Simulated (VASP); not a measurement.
Method: PBE GGA, VASP's PBE PAW potentials (set 64) (plane waves; VASP).

Input for VASP

File POSCAR:
```
Ga31P31
1.0
 11.0671092084   0.0000000000   0.0000000000
  0.0000000000  11.0671092084   0.0000000000
  0.0000000000   0.0000000000  11.0671092084
Ga P
31 31
Cart
  5.5335546042   0.0000000000   0.0000000000
  8.3003319063   2.7667773021   0.0000000000
  8.3003319063   0.0000000000   2.7667773021
  0.0000000000   0.0000000000   0.0000000000
  2.7667773021   2.7667773021   0.0000000000
  5.5335546042   5.5335546042   0.0000000000
  8.3003319063   8.3003319063   0.0000000000
  2.7667773021   0.0000000000   2.7667773021
  5.5335546042   2.7667773021   2.7667773021
  8.3003319063   5.5335546042   2.7667773021
  5.5335546042   0.0000000000   5.5335546042
  8.3003319063   2.7667773021   5.5335546042
  8.3003319063   0.0000000000   8.3003319063
  0.0000000000   5.5335546042   0.0000000000
  2.7667773021   8.3003319063   0.0000000000
  0.0000000000   2.7667773021   2.7667773021
  2.7667773021   5.5335546042   2.7667773021
  5.5335546042   8.3003319063   2.7667773021
  0.0000000000   0.0000000000   5.5335546042
  2.7667773021   2.7667773021   5.5335546042
  8.3003319063   8.3003319063   5.5335546042
  2.7667773021   0.0000000000   8.3003319063
  5.5335546042   2.7667773021   8.3003319063
  8.3003319063   5.5335546042   8.3003319063
  0.0000000000   8.3003319063   2.7667773021
  0.0000000000   5.5335546042   5.5335546042
  2.7667773021   8.3003319063   5.5335546042
  0.0000000000   2.7667773021   8.3003319063
  2.7667773021   5.5335546042   8.3003319063
  5.5335546042   8.3003319063   8.3003319063
  0.0000000000   8.3003319063   8.3003319063
  6.9169432552   1.3833886510   1.3833886510
  9.6837205574   4.1501659532   1.3833886510
  9.6837205574   1.3833886510   4.1501659532
  1.3833886510   1.3833886510   1.3833886510
  4.1501659532   4.1501659532   1.3833886510
  6.9169432552   6.9169432552   1.3833886510
  9.6837205574   9.6837205574   1.3833886510
  4.1501659532   1.3833886510   4.1501659532
  9.6837205574   6.9169432552   4.1501659532
  6.9169432552   1.3833886510   6.9169432552
  9.6837205574   4.1501659532   6.9169432552
  9.6837205574   1.3833886510   9.6837205574
  1.3833886510   6.9169432552   1.3833886510
  4.1501659532   9.6837205574   1.3833886510
  1.3833886510   4.1501659532   4.1501659532
  4.1412679973   6.9337541941   4.1033299470
  6.9169432552   9.6837205574   4.1501659532
  1.3833886510   1.3833886510   6.9169432552
  4.1360664560   4.1648077386   6.8896296297
  6.9019694565   6.9377051521   6.9527674878
  9.6837205574   9.6837205574   6.9169432552
  4.1501659532   1.3833886510   9.6837205574
  6.9169432552   4.1501659532   9.6837205574
  9.6837205574   6.9169432552   9.6837205574
  1.3833886510   9.6837205574   4.1501659532
  1.3833886510   6.9169432552   6.9169432552
  4.1501659532   9.6837205574   6.9169432552
  1.3833886510   4.1501659532   9.6837205574
  4.1501659532   6.9169432552   9.6837205574
  6.9169432552   9.6837205574   9.6837205574
  1.3833886510   9.6837205574   9.6837205574
```

**KPOINTS**
```
kpoints
0
gamma
  1 1 1
```

### INCAR
```
ISPIN = 2   ! spin-polarised
SIGMA = 0.05
LREAL = Auto
LASPH = .TRUE.   ! aspherical one-centre terms
ALGO = Fast
NELMIN = 4
LORBIT = 10
IBRION = 2   ! conjugate gradients
SYSTEM = Ga31P31
MAGMOM = 62*0.0484
ENCUT = 400
NELECT = 249.0
PREC = Normal
NSW = 60   ! most ionic steps
GGA = PE   ! PBE
ISIF = 2
LWAVE = .TRUE.
NELM = 100   ! most electronic steps
LCHARG = .FALSE.
NUPDOWN = 3
LMAXMIX = 4
EDIFFG = -0.03   ! ionic stop
EDIFF = 1E-5
ISYM = 0
ISMEAR = 0   ! Gaussian
```

POTCAR, in this order: Ga P (PBE.64 set). Program: vasp_gam.

The resulting files:

OUTCAR:
```
 ion  position               nearest neighbor table
   1  0.500  0.000  0.000-  32 2.40  45 2.40  53 2.40  61 2.40
   2  0.750  0.250  0.000-  32 2.40  33 2.40  43 2.40  54 2.40
   3  0.750  0.000  0.250-  32 2.40  34 2.40  38 2.40  48 2.40
   4  0.000  0.000  0.000-  35 2.40  38 2.40  43 2.40  62 2.40
   5  0.250  0.250  0.000-  35 2.40  36 2.40  53 2.40  59 2.40
   6  0.500  0.500  0.000-  36 2.40  37 2.40  54 2.40  60 2.40
   7  0.750  0.750  0.000-  37 2.40  38 2.40  55 2.40  61 2.40
   8  0.250  0.000  0.250-  35 2.40  39 2.40  45 2.40  56 2.40
   9  0.500  0.250  0.250-  32 2.40  36 2.40  39 2.40
  10  0.750  0.500  0.250-  33 2.40  37 2.40  40 2.40
  11  0.500  0.000  0.500-  39 2.40  41 2.40  48 2.40  58 2.40
  12  0.750  0.250  0.500-  34 2.40  41 2.40  42 2.40
  13  0.750  0.000  0.750-  41 2.40  43 2.40  52 2.40  61 2.40
  14  0.000  0.500  0.000-  33 2.40  44 2.40  55 2.40  59 2.40
  15  0.250  0.750  0.000-  44 2.40  45 2.40  60 2.40  62 2.40
  16  0.000  0.250  0.250-  33 2.40  34 2.40  35 2.40  46 2.40
  17  0.250  0.500  0.250-  47 2.37  44 2.40  46 2.40  36 2.40
  18  0.500  0.750  0.250-  47 2.36  45 2.40  37 2.40  48 2.40
  19  0.000  0.000  0.500-  34 2.40  49 2.40  52 2.40  56 2.40
  20  0.250  0.250  0.500-  50 2.38  46 2.40  49 2.40  39 2.40
  21  0.750  0.750  0.500-  40 2.40  48 2.40  52 2.40  51 2.41
  22  0.250  0.000  0.750-  49 2.40  53 2.40  58 2.40  62 2.40
  23  0.500  0.250  0.750-  41 2.40  53 2.40  54 2.40  50 2.43
  24  0.750  0.500  0.750-  42 2.40  54 2.40  55 2.40  51 2.40
...
```

File OSZICAR:
```
...
       N       E                     dE             d eps       ncg     rms          rms(c)
DAV:   1    -0.269805810918E+03   -0.34254E-01   -0.18048E+00   704   0.230E+00    0.578E-01
RMM:   2    -0.269815376914E+03   -0.95660E-02   -0.10689E-01   632   0.688E-01    0.167E-01
RMM:   3    -0.269817521197E+03   -0.21443E-02   -0.20662E-02   655   0.306E-01    0.169E-01
RMM:   4    -0.269817685844E+03   -0.16465E-03   -0.32332E-03   682   0.130E-01    0.156E-01
RMM:   5    -0.269817516391E+03    0.16945E-03   -0.74112E-04   644   0.606E-02    0.947E-02
RMM:   6    -0.269817540752E+03   -0.24361E-04   -0.69016E-04   635   0.430E-02    0.295E-02
RMM:   7    -0.269817527897E+03    0.12855E-04   -0.88199E-05   609   0.214E-02    0.191E-02
RMM:   8    -0.269817523962E+03    0.39351E-05   -0.41607E-05   478   0.117E-02
   6 F= -.26981752E+03 E0= -.26980339E+03  d E =-.459629E-01  mag=     3.0000
       N       E                     dE             d eps       ncg     rms          rms(c)
DAV:   1    -0.269824465188E+03   -0.69373E-02   -0.10681E+00   672   0.177E+00    0.444E-01
RMM:   2    -0.269830104156E+03   -0.56390E-02   -0.63565E-02   632   0.529E-01    0.129E-01
RMM:   3    -0.269831381563E+03   -0.12774E-02   -0.12396E-02   658   0.235E-01    0.129E-01
RMM:   4    -0.269831466214E+03   -0.84651E-04   -0.18527E-03   675   0.991E-02    0.118E-01
RMM:   5    -0.269831366559E+03    0.99655E-04   -0.45687E-04   645   0.471E-02    0.699E-02
RMM:   6    -0.269831379935E+03   -0.13376E-04   -0.37641E-04   626   0.321E-02    0.226E-02
RMM:   7    -0.269831372187E+03    0.77478E-05   -0.49819E-05   518   0.159E-02
   7 F= -.26983137E+03 E0= -.26981724E+03  d E =-.598112E-01  mag=     3.0000
       N       E                     dE             d eps       ncg     rms          rms(c)
DAV:   1    -0.269831537052E+03   -0.15712E-03   -0.69266E-02   704   0.450E-01    0.115E-01
RMM:   2    -0.269831907442E+03   -0.37039E-03   -0.42516E-03   632   0.136E-01    0.338E-02
RMM:   3    -0.269831993620E+03   -0.86178E-04   -0.84799E-04   660   0.612E-02    0.333E-02
RMM:   4    -0.269831998860E+03   -0.52400E-05   -0.12572E-04   629   0.258E-02    0.301E-02
RMM:   5    -0.269831991875E+03    0.69855E-05   -0.30985E-05   428   0.122E-02
   8 F= -.26983199E+03 E0= -.26981786E+03  d E =-.604308E-01  mag=     3.0000
       N       E                     dE             d eps       ncg     rms          rms(c)
DAV:   1    -0.269839861703E+03   -0.78628E-02   -0.48615E-01   648   0.124E+00    0.391E-01
RMM:   2    -0.269842655727E+03   -0.27940E-02   -0.32205E-02   632   0.386E-01    0.933E-02
RMM:   3    -0.269843158478E+03   -0.50275E-03   -0.54850E-03   639   0.171E-01    0.808E-02
RMM:   4    -0.269843202160E+03   -0.43682E-04   -0.98953E-04   695   0.748E-02    0.741E-02
RMM:   5    -0.269843165004E+03    0.37157E-04   -0.25867E-04   636   0.346E-02    0.230E-02
RMM:   6    -0.269843177025E+03   -0.12022E-04   -0.96113E-05   615   0.192E-02    0.145E-02
RMM:   7    -0.269843171078E+03    0.59474E-05   -0.16300E-05   393   0.872E-03
   9 F= -.26984317E+03 E0= -.26982906E+03  d E =-.111792E-01  mag=     3.0000
       N       E                     dE             d eps       ncg     rms          rms(c)
DAV:   1    -0.269843791202E+03   -0.61418E-03   -0.23096E-01   704   0.853E-01    0.270E-01
RMM:   2    -0.269845138004E+03   -0.13468E-02   -0.15462E-02   632   0.267E-01    0.642E-02
RMM:   3    -0.269845365818E+03   -0.22781E-03   -0.25711E-03   639   0.117E-01    0.565E-02
RMM:   4    -0.269845383706E+03   -0.17888E-04   -0.45733E-04   691   0.513E-02    0.513E-02
RMM:   5    -0.269845366752E+03    0.16954E-04   -0.12029E-04   621   0.238E-02    0.155E-02
RMM:   6    -0.269845371610E+03   -0.48572E-05   -0.41096E-05   489   0.128E-02
  10 F= -.26984537E+03 E0= -.26983127E+03  d E =-.133797E-01  mag=     3.0000
       N       E                     dE             d eps       ncg     rms          rms(c)
DAV:   1    -0.269847842950E+03   -0.24762E-02   -0.14562E-01   704   0.714E-01    0.233E-01
RMM:   2    -0.269848688735E+03   -0.84578E-03   -0.11040E-02   632   0.228E-01    0.625E-02
RMM:   3    -0.269848892543E+03   -0.20381E-03   -0.22536E-03   672   0.101E-01    0.571E-02
RMM:   4    -0.269848883376E+03    0.91666E-05   -0.26549E-04   647   0.404E-02    0.378E-02
RMM:   5    -0.269848879914E+03    0.34623E-05   -0.13117E-04   632   0.228E-02    0.137E-02
RMM:   6    -0.269848880387E+03   -0.47250E-06   -0.22964E-05   408   0.109E-02
  11 F= -.26984888E+03 E0= -.26983477E+03  d E =-.350878E-02  mag=     3.0000
       N       E                     dE             d eps       ncg     rms          rms(c)
DAV:   1    -0.269848968106E+03   -0.88192E-04   -0.10874E-02   728   0.196E-01    0.670E-02
RMM:   2    -0.269849035521E+03   -0.67415E-04   -0.90191E-04   632   0.642E-02    0.185E-02
RMM:   3    -0.269849053946E+03   -0.18425E-04   -0.19531E-04   678   0.288E-02    0.172E-02
RMM:   4    -0.269849052901E+03    0.10455E-05   -0.21426E-05   398   0.113E-02
  12 F= -.26984905E+03 E0= -.26983494E+03  d E =-.368129E-02  mag=     3.0000
       N       E                     dE             d eps       ncg     rms          rms(c)
DAV:   1    -0.269850061183E+03   -0.10072E-02   -0.67287E-02   632   0.470E-01    0.143E-01
RMM:   2    -0.269850420858E+03   -0.35968E-03   -0.42098E-03   632   0.142E-01    0.355E-02
RMM:   3    -0.269850495026E+03   -0.74168E-04   -0.79736E-04   646   0.646E-02    0.343E-02
RMM:   4    -0.269850501896E+03   -0.68698E-05   -0.14066E-04   674   0.279E-02    0.302E-02
RMM:   5    -0.269850496020E+03    0.58764E-05   -0.35189E-05   450   0.132E-02
  13 F= -.26985050E+03 E0= -.26983640E+03  d E =-.144312E-02  mag=     3.0000
       N       E                     dE             d eps       ncg     rms          rms(c)
DAV:   1    -0.269850488787E+03    0.13109E-04   -0.56384E-02   688   0.431E-01    0.135E-01
RMM:   2    -0.269850789204E+03   -0.30042E-03   -0.35855E-03   632   0.131E-01    0.337E-02
RMM:   3    -0.269850859050E+03   -0.69846E-04   -0.72356E-04   657   0.606E-02    0.319E-02
RMM:   4    -0.269850864125E+03   -0.50754E-05   -0.11462E-04   648   0.257E-02    0.267E-02
RMM:   5    -0.269850859917E+03    0.42084E-05   -0.32601E-05   434   0.126E-02
  14 F= -.26985086E+03 E0= -.26983678E+03  d E =-.180702E-02  mag=     3.0000
       N       E                     dE             d eps       ncg     rms          rms(c)
DAV:   1    -0.269851627064E+03   -0.76294E-03   -0.40487E-02   656   0.370E-01    0.999E-02
RMM:   2    -0.269851803217E+03   -0.17615E-03   -0.21508E-03   632   0.105E-01    0.293E-02
RMM:   3    -0.269851852876E+03   -0.49659E-04   -0.50420E-04   678   0.488E-02    0.309E-02
RMM:   4    -0.269851854674E+03   -0.17974E-05   -0.63498E-05   566   0.197E-02
  15 F= -.26985185E+03 E0= -.26983779E+03  d E =-.994757E-03  mag=     3.0000
       N       E                     dE             d eps       ncg     rms          rms(c)
DAV:   1    -0.269852040432E+03   -0.18756E-03   -0.68757E-02   664   0.481E-01    0.127E-01
RMM:   2    -0.269852333840E+03   -0.29341E-03   -0.35825E-03   632   0.136E-01    0.413E-02
RMM:   3    -0.269852413224E+03   -0.79384E-04   -0.82140E-04   674   0.628E-02    0.438E-02
RMM:   4    -0.269852416872E+03   -0.36480E-05   -0.10965E-04   628   0.255E-02    0.350E-02
RMM:   5    -0.269852412918E+03    0.39539E-05   -0.39927E-05   467   0.134E-02
  16 F= -.26985241E+03 E0= -.26983840E+03  d E =-.155300E-02  mag=     3.0000
       N       E                     dE             d eps       ncg     rms          rms(c)
DAV:   1    -0.269853001812E+03   -0.58494E-03   -0.30477E-02   656   0.319E-01    0.106E-01
RMM:   2    -0.269853152683E+03   -0.15087E-03   -0.20763E-03   632   0.996E-02    0.290E-02
RMM:   3    -0.269853192775E+03   -0.40093E-04   -0.41953E-04   655   0.450E-02    0.248E-02
RMM:   4    -0.269853194267E+03   -0.14922E-05   -0.66693E-05   587   0.195E-02
  17 F= -.26985319E+03 E0= -.26983924E+03  d E =-.781349E-03  mag=     3.0000
```

### OUTCAR
```
------------------------ aborting loop because EDIFF is reached ----------------------------------------
  FORCE on cell =-STRESS in cart. coord.  units (eV):
  Direction    XX          YY          ZZ          XY          YZ          ZX
  --------------------------------------------------------------------------------------
  Total        4.3429515      4.5872254      4.4636673     -3.4821300      3.2872021     -3.6608551
  in kB        5.1332566      5.4219821      5.2759396     -4.1157878      3.8853881     -4.3270362
  external PRESSURE =       5.2770594 kB  Pullay stress =       0.0000000 kB
  volume of cell :     1355.51
      direct lattice vectors                 reciprocal lattice vectors
    11.067109208  0.000000000  0.000000000     0.090357832  0.000000000  0.000000000
     0.000000000 11.067109208  0.000000000     0.000000000  0.090357832  0.000000000
     0.000000000  0.000000000 11.067109208     0.000000000  0.000000000  0.090357832
  FREE ENERGIE OF THE ION-ELECTRON SYSTEM (eV)
  ---------------------------------------------------
  free  energy   TOTEN  =      -269.8531942674 eV

  energy  without entropy=     -269.8252793228  energy(sigma->0) =     -269.83923680

 total charge

# of ion       s       p       d       tot
------------------------------------------
    1        1.065   1.203   0.152   2.419
    2        1.052   1.232   0.158   2.443
    3        1.052   1.233   0.158   2.443
    4        1.053   1.219   0.154   2.426
    5        1.061   1.201   0.151   2.414
    6        1.051   1.233   0.157   2.442
    7        1.061   1.204   0.152   2.417
    8        1.061   1.203   0.152   2.416
    9        1.129   0.944   0.101   2.174
   10        1.138   0.938   0.099   2.176
   11        1.051   1.233   0.157   2.442
   12        1.134   0.940   0.100   2.173
   13        1.061   1.204   0.152   2.416
   14        1.065   1.204   0.152   2.420
   15        1.053   1.219   0.154   2.426
   16        1.052   1.233   0.158   2.444
   17        1.056   1.217   0.155   2.427
   18        1.055   1.217   0.155   2.428
   19        1.065   1.203   0.152   2.419
   20        1.055   1.216   0.155   2.426
   21        1.055   1.216   0.155   2.427
   22        1.053   1.219   0.154   2.426
   23        1.055   1.216   0.155   2.427
   24        1.055   1.216   0.155   2.426
   25        1.061   1.203   0.152   2.415
   26        1.051   1.232   0.157   2.441
   27        1.061   1.218   0.153   2.432
   28        1.061   1.202   0.151   2.414
   29        1.061   1.217   0.153   2.432
   30        1.061   1.217   0.153   2.430
   31        1.053   1.219   0.154   2.426
   32        1.024   1.509   0.000   2.533
   33        1.024   1.509   0.000   2.533
   34        1.024   1.509   0.000   2.533
   35        1.017   1.520   0.000   2.538
   36        1.022   1.502   0.000   2.524
   37        1.022   1.504   0.000   2.526
   38        1.017   1.520   0.000   2.537
   39        1.022   1.503   0.000   2.525
   40        1.023   1.502   0.000   2.525
   41        1.022   1.504   0.000   2.526
   42        1.023   1.501   0.000   2.524
   43        1.017   1.520   0.000   2.537
   44        1.022   1.508   0.000   2.530
   45        1.022   1.508   0.000   2.530
   46        1.014   1.520   0.000   2.535
   47        1.051   1.438   0.000   2.489
   48        1.014   1.520   0.000   2.535
   49        1.022   1.508   0.000   2.530
   50        1.051   1.438   0.000   2.489
   51        1.051   1.438   0.000   2.489
   52        1.022   1.507   0.000   2.530
   53        1.022   1.508   0.000   2.530
   54        1.014   1.520   0.000   2.535
   55        1.022   1.508   0.000   2.530
   56        1.030   1.497   0.000   2.527
   57        1.016   1.522   0.000   2.538
   58        1.016   1.522   0.000   2.538
   59        1.030   1.497   0.000   2.526
   60        1.016   1.522   0.000   2.538
   61        1.030   1.497   0.000   2.527
   62        1.016   1.519   0.000   2.535
--------------------------------------------------
tot         64.737  83.470   4.618 152.826

 magnetization (x)

# of ion       s       p       d       tot
------------------------------------------
    1       -0.001   0.013   0.005   0.017
    2       -0.001   0.003   0.002   0.004
    3       -0.001   0.003   0.002   0.004
    4       -0.001  -0.001   0.002  -0.000
    5        0.002   0.002   0.003   0.006
    6       -0.001  -0.001   0.002  -0.000
    7        0.001   0.003   0.003   0.007
    8        0.002   0.002   0.003   0.007
    9        0.068   0.032   0.001   0.101
   10        0.084   0.041   0.000   0.126
   11       -0.001  -0.001   0.002  -0.000
   12        0.076   0.037   0.001   0.113
   13        0.002   0.003   0.003   0.007
   14       -0.001   0.014   0.005   0.018
   15       -0.000  -0.002   0.002  -0.001
   16       -0.001   0.003   0.002   0.005
   17       -0.002   0.012   0.007   0.017
   18       -0.002   0.012   0.007   0.017
   19       -0.001   0.014   0.005   0.017
...
```
(Selected blocks of OUTCAR.)

**CONTCAR**
```
Ga31P31
   1.00000000000000
    11.0671092083999998    0.0000000000000000    0.0000000000000000
     0.0000000000000000   11.0671092083999998    0.0000000000000000
     0.0000000000000000    0.0000000000000000   11.0671092083999998
  Ga              P
    31    31
Direct
     0.5022229056155063    0.0010044653951638    0.0009944670148821
     0.7513586027422963    0.2489493741912600    0.9994978325212029
     0.7511827533794319    0.9994345718752125    0.2487936224033194
     0.0003855144559219    0.9996005272662706    0.9994245972588571
     0.2526515257181436    0.2510599406163958    0.0016313569374529
     0.4988374467350776    0.5013438693426262    0.0015004067231385
     0.7488812458949409    0.7473868348461771    0.0014815646950593
     0.2524592086588705    0.0017823974954395    0.2508276243627585
     0.5169676064422148    0.2617746498018348    0.2620441697463794
     0.7377753510028285    0.4832161737508618    0.2618598659747968
     0.4986934132066040    0.0014666082328287    0.5011620804657549
     0.7375273675295927    0.2616957886960353    0.4829792755913176
     0.7489420068442788    0.0015900549397540    0.7472803771050160
     0.9990185919121036    0.4976236129233226    0.0008596662416451
     0.2506075361183654    0.7494033646001742    0.0005382044670949
     0.0006148280130934    0.2489589832572800    0.2487470288462271
     0.2527513007412091    0.5002973145989946    0.2530918153445271
     0.4997576774283760    0.7473152399424269    0.2529397667419878
     0.9989589685034215    0.0012127112293998    0.4975048814417501
     0.2529524083986172    0.2532953671771319    0.5000377677774004
     0.7468279635855594    0.7471704295075725    0.5000345660028408
     0.2506415825974223    0.0008576428947139    0.7492945755488377
     0.4998608602374425    0.2532075955232622    0.7470968903151035
     0.7468481904548365    0.5001341800615466    0.7470954192794678
     0.9983965830730375    0.7474269500160323    0.2509261438968518
     0.9983693599556588    0.5013133343964338    0.5011220417521404
     0.2521569605983831    0.7477914606784443    0.4977363362192402
     0.9984317697770871    0.2509903666878497    0.7473947369807041
     0.2523932672872565    0.4978269993646028    0.7475151190813051
     0.5019391959254412    0.7478344066821101    0.7478061850882740
     0.9992250669904009    0.7493115617288275    0.7491947395506816
     0.6264699844904603    0.1264136000776736    0.1263458722732891
     0.8737992550495226    0.3736349482664854    0.1262801189087252
     0.8736622335240515    0.1264249159340792    0.3733784336764871
     0.1261538954961849    0.1248791170433241    0.1246755912101832
     0.3787701141524288    0.3754865616465135    0.1294462245819292
     0.6244368240934237    0.6218268661580956    0.1289407540869829
     0.8752089523291380    0.8737302024863732    0.1246464902669676
     0.3784840981292442    0.1292164872687950    0.3753605725329505
     0.8708392965146065    0.6216311386694783    0.3753353846261565
     0.6243485702012113    0.1289426717252306    0.6216688673889179
     0.8706605922861637    0.3752990753713935    0.6212513402354786
     0.8752044311031074    0.1247870549560574    0.8736886741694089
     0.1250222787757814    0.6242475323927774    0.1257728235411723
     0.3755766963736262    0.8751044406302050    0.1258351435003358
     0.1242176898734307    0.3754789947281996    0.3752684329829848
     0.3781542085112211    0.6219903823221361    0.3789685009821291
     0.6245773806873923    0.8758111366169629    0.3752012586498181
     0.1250549118942019    0.1260701880125570    0.6240933600132818
     0.3783864671501296    0.3792143323138931    0.6216319568106350
     0.6209137587782642    0.6219846936233251    0.6218891491381574
     0.8740275691327656    0.8750235285937095    0.6240526328272804
     0.3757678566429651    0.1260341827680854    0.8750013299573072
     0.6246983831507866    0.3753744416224969    0.8757777708844214
     0.8740570462738615    0.6242263760079283    0.8749225058860064
     0.1249139353609990    0.8752080986510600    0.3740071865059804
     0.1252347291628463    0.6252162930182519    0.6251120023415466
     0.3746148884637366    0.8747889200738732    0.6251418489374017
     0.1250377085257335    0.3741981199255855    0.8749935410199583
     0.3746531397017613    0.6251775281315475    0.8747852452913710
     0.6258910080204161    0.8751494338147596    0.8750633933664019
     0.1250940363271122    0.8748699594291648    0.8745874680303160
```

The cell is charged, with a uniform compensating background. The supercell is sampled at Γ alone, which is coarse: total energies, pressure and levels can be off, energies of defects by several tenths of an eV.

The cell is a supercell with a defect, built from GaP (zinc blende): vac_Ga-vac_P, charge -1.
